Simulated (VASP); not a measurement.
Input:

```xyz
5
Lattice="4.2706 0.0000 0.0000 -2.1353 3.6984 0.0000 0.0000 0.0000 7.0847" Properties=species:S:1:pos:R:3 pbc="T T T"
Eu     0.0000     0.0000     0.0000
Mg     0.0000     2.4656     4.4764
Mg     2.1353     1.2328     2.6083
P      0.0000     2.4656     1.8392
P      2.1353     1.2328     5.2455
```

Calculation: PBEsol GGA, VASP's PBE PAW potentials (set 64) (plane waves; VASP 6.6.1). Run with 300 eV cut-off, 6×6×3 Γ-centred mesh, Fermi-Dirac smearing of 0.10 eV, potentials Eu Mg P.

At this cut-off the stress carries a Pulay error, which pulls relaxed volumes low. The run has a spin-polarised start; with one Eu per cell, it can only hold ferromagnetic order, which needn't be the ground state.

Problem. What does the run give for the cell moment, energy per atom (σ→0), pressure, largest force, band gap (on the k-mesh) with the smallest direct gap where there is one?

Solution. 
```
Property                                                     Value
------------------------  ----------------------------------------
band gap (on the k-mesh)  none (metal, semimetal or under 0.01 eV)
cell moment                                                6.95 μB
energy per atom (σ→0)                               -6.319 eV/atom
pressure                                                 -2.78 GPa
largest force                                           0.275 eV/Å
```

Problem. Give the moment on each site (PAW-sphere projection).

Solution. 
```
site  moment (μB)
----  -----------
Eu1          6.56
Mg2          0.00
Mg3          0.00
P4          -0.03
P5          -0.03
```

Total energies compare only between runs with the same potentials, cut-off and functional.

The structure comes from a computed database's EuMg2P2 entry (P-3m1); how it stands against other phases isn't given here. The cell was not relaxed at this level.
